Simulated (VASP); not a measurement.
ZrO2 (space group P4_2/nmc): the band gap from VASP (plane waves, PAW) at several levels of theory. Gaps are without spin-orbit coupling. Each level names its cell: its own relaxed one, PBE's, or the starting one. A gap is the smallest over the k-mesh and a band path; hybrids may have named points in place of the path, and GW has the mesh alone. mBJ is a potential without an energy functional, so only the levels count.

```tsv
level	band gap (eV)
LDA (own cell)	3.96
PBEsol (own cell)	3.98
mBJ (TB09) (PBE cell)	4.96
```

The cell of the LDA (own cell) run:

```
ZrO2
1.0
    3.56109     0.00000     0.00000
    0.00000     3.56109     0.00000
    0.00000     0.00000     5.12063
Zr O
2 4
Direct
  0.00000   0.00000   0.00000
  0.50000   0.50000   0.50000
  0.00000   0.50000   0.29341
  0.00000   0.50000   0.79341
  0.50000   0.00000   0.20659
  0.50000   0.00000   0.70659
```

Only levels that ran to the end are used. Left out are those held back, those with too coarse a band path, GW runs whose mesh misses a band edge, hybrids' fits of cells that aren't cubic and levels without matching references; a question may draw on a part of the rest.

The structure comes from a computed database's ZrO2 entry (P4_2/nmc); how it stands against other phases isn't given here.
